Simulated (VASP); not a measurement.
These are r2SCAN meta-GGA, VASP's PBE PAW potentials (set 64) (plane waves; VASP 6.6.1) values and carry that method's errors.

Input for VASP

INCAR:
```
# general
SYSTEM  = Ni3Si
PREC    = Normal
ENCUT   = 400
LREAL   = .FALSE.   # projection in real space or not
LASPH   = .TRUE.

# electronic loop
EDIFF   = 1E-5   # SCF stop (eV)
NELM    = 100   # most electronic steps
NELMIN  = 4
ALGO    = Normal
LMAXMIX = 4   # l cut-off of mixed one-centre charges
LMIXTAU = .TRUE.

# smearing
ISMEAR  = 1   # Methfessel-Paxton
SIGMA   = 0.1   # width (eV)

# functional
METAGGA = R2SCAN

# ions
IBRION  = 2   # conjugate gradients
NSW     = 20
ISIF    = 2   # forces and stress, cell fixed
EDIFFG  = -0.03   # ionic stop

# output
LWAVE   = .FALSE.
LCHARG  = .FALSE.
```

POSCAR:
```
Ni3Si
1.0
  3.4660034384   0.0000000000   0.0000000000
  0.0000000000   3.4660034384   0.0000000000
  0.0000000000   0.0000000000   3.4660034384
Si Ni
1 3
Direct
  0.0000000000   0.0000000000   0.0000000000
  0.0000000000   0.5000000000   0.5000000000
  0.5000000000   0.0000000000   0.5000000000
  0.5000000000   0.5000000000   0.0000000000
```

### KPOINTS
```
K-points
0
Gamma
12 12 12
0 0 0
```

POTCAR, in this order: Si Ni (PBE.64 set). Program: vasp_std.

Q: What does the run give for the energy per atom (σ→0), band gap (on the k-mesh)?

A: 
The energy per atom (σ→0) comes out as -11.591 eV/atom and the band gap (on the k-mesh) comes out as none (metal, semimetal or under 0.01 eV).

File OSZICAR:
```
...
DAV:  10    -0.463628716269E+02   -0.76720E-02   -0.14864E-02  4054   0.122E+00    0.160E-01
DAV:  11    -0.463634509735E+02   -0.57935E-03   -0.42817E-03  3977   0.608E-01    0.940E-02
DAV:  12    -0.463644436673E+02   -0.99269E-03   -0.10632E-03  4105   0.358E-01    0.351E-02
DAV:  13    -0.463644556321E+02   -0.11965E-04   -0.14690E-04  3728   0.122E-01    0.157E-02
DAV:  14    -0.463645018447E+02   -0.46213E-04   -0.76392E-05  3703   0.809E-02    0.931E-03
DAV:  15    -0.463645120358E+02   -0.10191E-04   -0.15938E-05  2109   0.656E-02    0.658E-03
DAV:  16    -0.463645188390E+02   -0.68032E-05   -0.11567E-05  1892   0.503E-02
   1 F= -.46364519E+02 E0= -.46364104E+02  d E =-.463645E+02
```

The compound is Ni3Si in the L1_2 structure. It was relaxed first. The run is not spin-polarised, so no magnetic state was tried.
